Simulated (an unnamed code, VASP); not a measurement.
## InAs: VASP beside the unnamed code

One calculation is typed for both programs; each brings its own data sets. How far apart do they land? The cell is taken from a series of runs on this material, whose earlier steps may have relaxed, scaled, displaced or heated it; both programs get it as it stands.

Method: plane waves, with VASP 6.6.1 beside it; PBE, in the unnamed code.

## 1. The starting structure

The cell holds 2 atoms: 1 In and 1 As. Cell: a = 4.448 Å, b = 4.383 Å, c = 25.000 Å, α = 90.0°, β = 90.0°, γ = 120.5°. Vacuum lies along c.

Structure file:

```xyz
2
Lattice="4.4481 0.0000 0.0000 -2.2240 3.7766 0.0000 0.0000 0.0000 25.0000" Properties=species:S:1:pos:R:3
In    0.0000    2.5087   10.3160
As    2.2240    1.2679    9.6840
```

## 2. VASP: zone-centre phonons, PBE, pair 1

Second derivatives magnify differences that forces hide, and they need a tight electronic threshold.

Lines of VASP's logs that name or quote its potential files are left out.

The input, INCAR:

```
SYSTEM = InAs
PREC = Accurate
ENCUT = 500
EDIFF = 1E-08
NELM = 120
ISMEAR = 0
SIGMA = 0.01
LREAL = .FALSE.
ALGO = Normal
GGA = PE
NBANDS = 15
LORBIT = 11
LWAVE = .FALSE.
LCHARG = .FALSE.
ISIF = 2
IBRION = 8
LASPH = .TRUE.
GGA_COMPAT = .FALSE.
EFERMI = MIDGAP
NELMDL = -8
KPAR = 2
```

The input, POSCAR:

```
InAs
1.0
    4.4480696212      0.0000000000      0.0000000000
   -2.2240348106      3.7766091076      0.0000000000
    0.0000000000      0.0000000000     25.0000000000
In As
1 1
Direct
    0.3321318670      0.6642637339      0.4126399434
    0.6678681331      0.3357362661      0.3873600566
```

The input, KPOINTS:

```
Automatic mesh
0
Gamma
9 9 1
0 0 0
```

Potentials, in the order of the species: In_d and As (PBE family, release 64).

Launch:

```sh
$ mpirun -np 2 vasp_std
```

Numbers of over 12 decimals in the logs are rounded to 6 here.

The program printed:

```text
[banner, memory and clock lines left out]
running    2 mpi-ranks, on    1 nodes
 distrk:  each k-point on    1 cores,    2 groups
 distr:  one band on    1 cores,    1 groups

 POSCAR found type information on POSCAR InAs
 POSCAR found :  2 types and       2 ions
 LDA part: xc-table for (Slater+PW92), standard interpolation
 POSCAR, INCAR and KPOINTS ok, starting setup
 FFT: planning ... GRIDC
 FFT: planning ... GRID_SOFT
 FFT: planning ... GRID
 WAVECAR not read
 entering main loop
       N       E                     dE             d eps       ncg     rms          rms(c)
DAV:   1     0.106328557664E+03    0.10633E+03   -0.62525E+03   846   0.782E+02
DAV:   2     0.336987210953E+01   -0.10296E+03   -0.10020E+03   904   0.206E+02
DAV:   3    -0.696126629934E+01   -0.10331E+02   -0.10265E+02   918   0.742E+01
DAV:   4    -0.733406856010E+01   -0.37280E+00   -0.37207E+00   996   0.184E+01
DAV:   5    -0.734856293016E+01   -0.14494E-01   -0.14492E-01  1159   0.298E+00
DAV:   6    -0.734883897012E+01   -0.27604E-03   -0.27603E-03  1062   0.292E-01
DAV:   7    -0.734884611541E+01   -0.71453E-05   -0.71451E-05  1223   0.429E-02
DAV:   8    -0.734884625328E+01   -0.13787E-06   -0.13783E-06  1088   0.532E-03    0.402E+00
DAV:   9    -0.694833505393E+01    0.40051E+00   -0.86084E-01  1212   0.112E+01    0.218E+00
DAV:  10    -0.691879703489E+01    0.29538E-01   -0.23933E-01  1002   0.306E+00    0.654E-01
DAV:  11    -0.691364680585E+01    0.51502E-02   -0.21897E-02  1065   0.151E+00    0.280E-01
DAV:  12    -0.691199396222E+01    0.16528E-02   -0.36351E-03  1079   0.400E-01    0.124E-01
DAV:  13    -0.691130881247E+01    0.68515E-03   -0.86326E-04  1030   0.211E-01    0.731E-02
DAV:  14    -0.691079912081E+01    0.50969E-03   -0.65685E-04   995   0.146E-01    0.391E-02
[...]
DAV:  23    -0.691172662909E+01   -0.49899E-05   -0.16326E-07   981   0.184E-03    0.224E-04
DAV:  24    -0.691172790940E+01   -0.12803E-05   -0.24871E-08   823   0.469E-04    0.157E-04
DAV:  25    -0.691172850166E+01   -0.59225E-06   -0.12918E-08   781   0.346E-04    0.106E-04
DAV:  26    -0.691172864749E+01   -0.14583E-06   -0.95382E-10   760   0.169E-04    0.376E-05
DAV:  27    -0.691172873760E+01   -0.90114E-07   -0.70651E-10   704   0.122E-04    0.235E-05
DAV:  28    -0.691172876773E+01   -0.30128E-07    0.42677E-10   760   0.876E-05    0.146E-05
DAV:  29    -0.691172878115E+01   -0.13420E-07    0.71256E-10   697   0.460E-05    0.874E-06
DAV:  30    -0.691172878325E+01   -0.21014E-08    0.87816E-10   781   0.276E-05
   1 F= -.69117288E+01 E0= -.69117288E+01  d E =0.000000E+00
 Linear response reoptimize wavefunctions to high precision
DAV:   1    -0.691172878570E+01   -0.24424E-08    0.88504E-10   648   0.190E-05
DAV:   2    -0.691172878568E+01    0.20918E-10    0.90021E-10   816   0.910E-06
 Linear response DOF=           6
 Linear response progress:
  Degree of freedom:   1/  6
       N       E                     dE             d eps       ncg     rms          rms(c)
RMM:   1    -0.233858895387E+00   -0.23386E+00   -0.14596E-01  1659   0.454E+00
RMM:   2    -0.235970649582E+00   -0.21118E-02   -0.12954E-02  2128   0.102E+00    0.865E-02
RMM:   3    -0.235924880288E+00    0.45769E-04   -0.15535E-03  2259   0.312E-01    0.447E-02
RMM:   4    -0.235752272513E+00    0.17261E-03   -0.16439E-04  2398   0.109E-01    0.283E-02
RMM:   5    -0.235690325874E+00    0.61947E-04   -0.30508E-05  2328   0.426E-02    0.542E-03
RMM:   6    -0.235677271980E+00    0.13054E-04   -0.70875E-06  2507   0.178E-02    0.209E-03
RMM:   7    -0.235679039441E+00   -0.17675E-05   -0.15098E-06  2595   0.539E-03    0.177E-03
RMM:   8    -0.235679106820E+00   -0.67380E-07    0.16520E-07  2522   0.240E-03    0.937E-04
RMM:   9    -0.235680649043E+00   -0.15422E-05    0.12033E-07  2449   0.145E-03    0.137E-04
RMM:  10    -0.235680252870E+00    0.39617E-06   -0.18078E-07  2722   0.678E-04    0.221E-04
RMM:  11    -0.235680132822E+00    0.12005E-06    0.41236E-08  2404   0.394E-04    0.192E-04
RMM:  12    -0.235680148634E+00   -0.15812E-07   -0.20768E-08  2683   0.247E-04    0.163E-04
RMM:  13    -0.235680229679E+00   -0.81045E-07   -0.31323E-08  2531   0.163E-04    0.884E-05
RMM:  14    -0.235680227305E+00    0.23741E-08   -0.27221E-08  2502   0.124E-04    0.405E-05
 first order change of Fermi-energy   0.17192E-03
 force on displaced ion       1 direction 1 :  -7.691   0.002  -0.000
 Linear response progress:
  Degree of freedom:   2/  6
       N       E                     dE             d eps       ncg     rms          rms(c)
RMM:   1    -0.233572176332E+00   -0.23357E+00   -0.14310E-01  1012   0.456E+00
RMM:   2    -0.235778567998E+00   -0.22064E-02   -0.12790E-02  1286   0.102E+00    0.872E-02
RMM:   3    -0.235718950082E+00    0.59618E-04   -0.16210E-03  1385   0.316E-01    0.436E-02
RMM:   4    -0.235545976539E+00    0.17297E-03   -0.16848E-04  1467   0.112E-01    0.286E-02
RMM:   5    -0.235482162133E+00    0.63814E-04   -0.32499E-05  1409   0.436E-02    0.448E-03
RMM:   6    -0.235470167477E+00    0.11995E-04   -0.74757E-06  1538   0.181E-02    0.216E-03
RMM:   7    -0.235471057302E+00   -0.88983E-06   -0.10310E-06  1583   0.535E-03    0.206E-03
RMM:   8    -0.235470669928E+00    0.38737E-06   -0.11234E-07  1589   0.216E-03    0.186E-03
RMM:   9    -0.235472738244E+00   -0.20683E-05    0.28368E-07  1311   0.182E-03    0.110E-03
[...]
RMM:   1    -0.245118212800E+00   -0.24512E+00   -0.84768E-02   991   0.531E+00
RMM:   2    -0.249054741098E+00   -0.39365E-02   -0.13538E-02  1272   0.914E-01    0.817E-02
RMM:   3    -0.248947594638E+00    0.10715E-03   -0.12583E-03  1406   0.281E-01    0.281E-02
RMM:   4    -0.248782660833E+00    0.16493E-03   -0.92251E-05  1496   0.806E-02    0.208E-02
RMM:   5    -0.248672347871E+00    0.11031E-03   -0.16412E-05  1405   0.333E-02    0.445E-03
RMM:   6    -0.248650121650E+00    0.22226E-04   -0.34184E-06  1570   0.146E-02    0.243E-03
RMM:   7    -0.248654866795E+00   -0.47451E-05   -0.42609E-07  1550   0.501E-03    0.228E-03
RMM:   8    -0.248668059254E+00   -0.13192E-04   -0.31254E-07  1403   0.291E-03    0.824E-04
RMM:   9    -0.248679305927E+00   -0.11247E-04   -0.36617E-07  1434   0.249E-03    0.105E-03
RMM:  10    -0.248679232796E+00    0.73131E-07   -0.21337E-07  1471   0.162E-03    0.837E-04
RMM:  11    -0.248679954680E+00   -0.72188E-06   -0.18106E-07  1401   0.138E-03    0.104E-03
RMM:  12    -0.248682769928E+00   -0.28152E-05   -0.81782E-08  1500   0.845E-04    0.257E-04
RMM:  13    -0.248684365760E+00   -0.15958E-05   -0.70072E-08  1465   0.727E-04    0.575E-04
RMM:  14    -0.248682877549E+00    0.14882E-05   -0.23356E-08  1561   0.406E-04    0.128E-04
RMM:  15    -0.248682268353E+00    0.60920E-06   -0.11015E-08  1574   0.228E-04    0.152E-04
RMM:  16    -0.248682140286E+00    0.12807E-06   -0.59563E-09  1588   0.111E-04    0.204E-04
RMM:  17    -0.248682337740E+00   -0.19745E-06   -0.66021E-09  1412   0.115E-04    0.121E-04
RMM:  18    -0.248682474509E+00   -0.13677E-06   -0.84511E-09  1410   0.176E-04    0.943E-05
RMM:  19    -0.248682798455E+00   -0.32395E-06   -0.49728E-09  1555   0.103E-04    0.855E-05
RMM:  20    -0.248682766128E+00    0.32327E-07   -0.58227E-09  1519   0.895E-05    0.859E-05
RMM:  21    -0.248682611498E+00    0.15463E-06   -0.53633E-09  1520   0.780E-05    0.370E-05
RMM:  22    -0.248682534481E+00    0.77017E-07   -0.38041E-09  1546   0.701E-05    0.186E-05
RMM:  23    -0.248682532589E+00    0.18922E-08   -0.50088E-09  1495   0.637E-05    0.158E-05
 first order change of Fermi-energy   0.11178E+01
 force on displaced ion       1 direction 3 :   0.000   0.051  -2.273
 Linear response progress:
  Degree of freedom:   4/  6
       N       E                     dE             d eps       ncg     rms          rms(c)
RMM:   1    -0.483407596909E-01   -0.48341E-01    0.51088E-02  2482   0.151E+00
RMM:   2    -0.437407400587E-01    0.46000E-02    0.21121E-03  2067   0.619E-01    0.109E-01
RMM:   3    -0.447014482995E-01   -0.96071E-03   -0.16503E-03  2236   0.226E-01    0.493E-02
RMM:   4    -0.448996679830E-01   -0.19822E-03   -0.15518E-04  2243   0.791E-02    0.149E-02
RMM:   5    -0.449460995734E-01   -0.46432E-04   -0.20500E-05  2428   0.317E-02    0.725E-03
RMM:   6    -0.449317083276E-01    0.14391E-04   -0.32518E-06  2335   0.115E-02    0.154E-03
RMM:   7    -0.449422449600E-01   -0.10537E-04   -0.40400E-07  2526   0.388E-03    0.111E-03
RMM:   8    -0.449440932289E-01   -0.18483E-05    0.58676E-08  2559   0.164E-03    0.852E-04
RMM:   9    -0.449463855781E-01   -0.22923E-05    0.15731E-07  2165   0.109E-03    0.263E-04
RMM:  10    -0.449463954448E-01   -0.98667E-08   -0.36117E-08  2608   0.458E-04    0.409E-05
 first order change of Fermi-energy  -0.28699E-03
 force on displaced ion       2 direction 1 :  -7.695   0.003  -0.002
 Linear response progress:
  Degree of freedom:   5/  6
       N       E                     dE             d eps       ncg     rms          rms(c)
RMM:   1    -0.479358567125E-01   -0.47936E-01    0.52196E-02  1514   0.151E+00
RMM:   2    -0.436372890894E-01    0.42986E-02    0.16502E-03  1278   0.616E-01    0.107E-01
RMM:   3    -0.445471250650E-01   -0.90984E-03   -0.15908E-03  1362   0.222E-01    0.492E-02
RMM:   4    -0.447440691824E-01   -0.19694E-03   -0.15214E-04  1389   0.781E-02    0.141E-02
RMM:   5    -0.447884342277E-01   -0.44365E-04   -0.19765E-05  1468   0.295E-02    0.678E-03
RMM:   6    -0.447812588796E-01    0.71753E-05   -0.43551E-06  1406   0.115E-02    0.108E-03
RMM:   7    -0.447873657887E-01   -0.61069E-05   -0.55039E-07  1553   0.408E-03    0.107E-03
RMM:   8    -0.447885183975E-01   -0.11526E-05   -0.42387E-08  1561   0.137E-03    0.100E-03
RMM:   9    -0.447888484709E-01   -0.33007E-06   -0.68484E-08  1483   0.580E-04    0.621E-04
RMM:  10    -0.447911192827E-01   -0.22708E-05    0.64638E-09  1363   0.772E-04    0.479E-04
RMM:  11    -0.447911115676E-01    0.77151E-08    0.11356E-07  1582   0.310E-04    0.242E-04
RMM:  12    -0.447911207387E-01   -0.91711E-08    0.10316E-07  1622   0.113E-04    0.255E-04
RMM:  13    -0.447910720336E-01    0.48705E-07    0.24232E-08  1417   0.797E-05    0.519E-05
RMM:  14    -0.447911963419E-01   -0.12431E-06   -0.60080E-08  1317   0.795E-05    0.130E-04
RMM:  15    -0.447912127689E-01   -0.16427E-07    0.17852E-08  1448   0.423E-05    0.665E-05
RMM:  16    -0.447912329022E-01   -0.20133E-07   -0.17166E-09  1480   0.318E-05    0.261E-05
RMM:  17    -0.447912413835E-01   -0.84813E-08   -0.17362E-08  1541   0.270E-05    0.154E-05
 first order change of Fermi-energy  -0.63354E-02
 force on displaced ion       2 direction 2 :  -0.000  -7.801   0.042
 Linear response progress:
  Degree of freedom:   6/  6
       N       E                     dE             d eps       ncg     rms          rms(c)
RMM:   1    -0.594698262652E-01   -0.59470E-01    0.68685E-02  1494   0.115E+00
RMM:   2    -0.586550945610E-01    0.81473E-03    0.52170E-04  1245   0.342E-01    0.603E-02
RMM:   3    -0.589190810005E-01   -0.26399E-03   -0.81368E-04  1429   0.147E-01    0.266E-02
RMM:   4    -0.589390170242E-01   -0.19936E-04   -0.63404E-05  1532   0.523E-02    0.134E-02
RMM:   5    -0.589311787064E-01    0.78383E-05   -0.10311E-05  1512   0.202E-02    0.624E-03
RMM:   6    -0.589194307451E-01    0.11748E-04   -0.28939E-06  1431   0.103E-02    0.177E-03
RMM:   7    -0.589184668142E-01    0.96393E-06   -0.62137E-07  1521   0.444E-03    0.164E-03
RMM:   8    -0.589178787275E-01    0.58809E-06   -0.14224E-07  1481   0.165E-03    0.164E-03
RMM:   9    -0.589175988508E-01    0.27988E-06   -0.52553E-08  1447   0.929E-04    0.136E-03
RMM:  10    -0.589163610730E-01    0.12378E-05   -0.42895E-07  1414   0.217E-03    0.166E-03
RMM:  11    -0.589164336610E-01   -0.72588E-07   -0.21510E-08  1443   0.873E-04    0.140E-03
 first order change of Fermi-energy  -0.10790E+01
 force on displaced ion       2 direction 3 :  -0.000   0.050  -2.261
 Linear response finished
```

Parts of OUTCAR (step 2):

```text
ion  position               nearest neighbor table
   1  0.332  0.664  0.413-   2 2.61   2 2.62   2 2.62
   2  0.668  0.336  0.387-   1 2.61   1 2.62   1 2.62

  LATTYP: Found a base centered orthorhombic cell.
 ALAT       =     4.4480696212
 B/A-ratio  =     1.6980890270
 C/A-ratio  =     5.6204156250

 Subroutine GETGRP returns: Found  2 space group operations
 (whereof  2 operations were pure point group operations)

The static configuration has the point symmetry C_1h.

 Found     25 irreducible k-points:

   k-points           NKPTS =     25   k-points in BZ     NKDIM =     25   number of bands    NBANDS=     15

   dimension x,y,z NGX =    32 NGY =   32 NGZ =  192
   dimension x,y,z NGXF=    64 NGYF=   64 NGZF=  384

   ENCUT  =  500.0 eV  36.75 Ry    6.06 a.u.   8.11  7.99 45.58*2*pi/ulx,y,z

   NELECT =      18.0000    total number of electrons

 k-points in reciprocal lattice and weights: Automatic mesh
   0.00000000  0.00000000  0.00000000       0.012
   0.11111111  0.00000000  0.00000000       0.049
   0.22222222 -0.00000000  0.00000000       0.049
   0.33333333 -0.00000000  0.00000000       0.049
   0.44444444 -0.00000000  0.00000000       0.049
   0.00000000  0.11111111  0.00000000       0.025
   0.11111111  0.11111111  0.00000000       0.049
   0.22222222  0.11111111  0.00000000       0.049
   0.33333333  0.11111111  0.00000000       0.049
[...]
0.00000000  0.44444444  0.00000000       0.025
   0.11111111  0.44444444  0.00000000       0.025

 average (electrostatic) potential at core
       1-104.5870       2 -57.4435

  Total       -0.7422025     -0.2823679     -0.0082517      0.0000000     -0.0000141      0.0000000
  in kB       -2.8315182     -1.0772397     -0.0314806      0.0000000     -0.0000537      0.0000000
  external PRESSURE =      -1.3134128 kB  Pullay stress =       0.0000000 kB

  energy-cutoff  :      500.00
  volume of cell :      419.97
      direct lattice vectors                 reciprocal lattice vectors
     4.448069621  0.000000000  0.000000000     0.224816625  0.132393898  0.000000000
    -2.224034811  3.776609108  0.000000000     0.000000000  0.264787795  0.000000000
     0.000000000  0.000000000 25.000000000     0.000000000  0.000000000  0.040000000

 POSITION                                       TOTAL-FORCE (eV/Angst)
 -----------------------------------------------------------------------------------
      0.00000      2.50866     10.31600        -0.000000      0.000117      0.007874
      2.22403      1.26794      9.68400         0.000000     -0.000117     -0.007874
 -----------------------------------------------------------------------------------
    total drift:                                0.000000      0.000645      0.000115

 Eigenvectors and eigenvalues of the dynamical matrix
 ----------------------------------------------------

   1 f  =    6.478040 THz    40.702726 2PiTHz  216.084154 cm-1    26.791009 meV
             X         Y         Z           dx          dy          dz
      0.000000  2.508664 10.315999     0.000000    0.627309   -0.005405
      2.224035  1.267945  9.684001    -0.000000   -0.778723    0.006631

   2 f  =    6.439922 THz    40.463224 2PiTHz  214.812680 cm-1    26.633366 meV
             X         Y         Z           dx          dy          dz
      0.000000  2.508664 10.315999     0.628276   -0.000000    0.000000
      2.224035  1.267945  9.684001    -0.777991    0.000000   -0.000000

   3 f  =    3.494556 THz    21.956943 2PiTHz  116.565844 cm-1    14.452316 meV
             X         Y         Z           dx          dy          dz
      0.000000  2.508664 10.315999    -0.000000    0.004853    0.629300
      2.224035  1.267945  9.684001    -0.000000   -0.007076   -0.777115

   4 f/i=    0.000868 THz     0.005452 2PiTHz    0.028944 cm-1     0.003589 meV
             X         Y         Z           dx          dy          dz
      0.000000  2.508664 10.315999     0.777991    0.000000   -0.000000
      2.224035  1.267945  9.684001     0.628276    0.000000   -0.000000

   5 f/i=    0.004131 THz     0.025957 2PiTHz    0.137800 cm-1     0.017085 meV
             X         Y         Z           dx          dy          dz
      0.000000  2.508664 10.315999    -0.000000   -0.093420   -0.771583
      2.224035  1.267945  9.684001    -0.000000   -0.075220   -0.624719

   6 f/i=    0.009091 THz     0.057119 2PiTHz    0.303237 cm-1     0.037597 meV
             X         Y         Z           dx          dy          dz
      0.000000  2.508664 10.315999    -0.000000    0.773132   -0.092797
      2.224035  1.267945  9.684001    -0.000000    0.622802   -0.075989

 ELASTIC MODULI CONTR FROM IONIC RELAXATION (kBar)
 Direction    XX          YY          ZZ          XY          YZ          ZX
 --------------------------------------------------------------------------------
 XX         -32.6430     12.9973     -6.3740     -0.0000    -13.2433     -0.0000
 YY          12.9973    -39.1607     -6.3659      0.0000     15.1574      0.0000
 ZZ          -6.3740     -6.3659     -3.5773     -0.0000      0.0036     -0.0000
 XY          -0.0000      0.0000     -0.0000    -19.2691     -0.0000    -15.8477
 YZ         -13.2433     15.1574      0.0036     -0.0000     -8.2476     -0.0000
 ZX          -0.0000      0.0000     -0.0000    -15.8477     -0.0000    -13.0338
 --------------------------------------------------------------------------------
```

[end of part 1 of 3]

[Lines on the potential files, build, host, timing and source positions are cut from VASP's logs without a mark.]

[Logs are printed without paths, hosts, clocks, repeated set-up lines and the standing remarks that a program may print on its own settings, such as how far it seeks lower states.]

[Hosts, paths, dates, database ids (printed as entryN), source tags and the programs' standing remarks are cut or masked in the printed files.]

[VASP runs that did not converge can be left out without a line of their own.]
